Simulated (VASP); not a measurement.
Level of theory: PBE GGA, VASP's PBE PAW potentials (set 64) (plane waves; VASP).

A VASP calculation is set up with these files.

**KPOINTS**
```
Automatic mesh
0
Gamma
10 10 10
0 0 0
```

### INCAR
```
# general
SYSTEM  = Sn
PREC    = Accurate
ENCUT   = 480
LREAL   = F
LASPH   = T

# electronic loop
EDIFF   = 1E-7
NELM    = 100
ALGO    = Normal
LMAXMIX = 4

# smearing
ISMEAR  = 1
SIGMA   = 0.1

# functional
GGA     = PE

# ions
ISIF    = 2

# output
LWAVE   = F
LCHARG  = F
```

File POSCAR:
```
Sn
4.7157630
  0.0000000000   0.7088679786   0.7053412722
  0.7088679786   0.0000000000   0.7053412722
  0.7088679786   0.7088679786   0.0000000000
Sn
2
Cart
  0.0000000000   0.0000000000   0.0000000000
  0.3544339893   0.3544339893   0.3526706361
```

POTCAR, in this order: Sn_d (PBE.64 set). Program: vasp_std.

**Question.** What will the output report for the number of irreducible k-points (NKPTS), number of bands (NBANDS), largest plane-wave count, number of space-group operations, FFT grid (NGX, NGY, NGZ)?

**Answer.** 
```
Item                                          Result
--------------------------------------  ------------
number of irreducible k-points (NKPTS)           102
number of bands (NBANDS)                          18
largest plane-wave count                        1807
number of space-group operations                  16
FFT grid (NGX, NGY, NGZ)                36 × 36 × 36
```

The compound is Sn in the diamond structure, grey tin, stable below 13 °C. This cell was strained or had an atom moved on purpose.
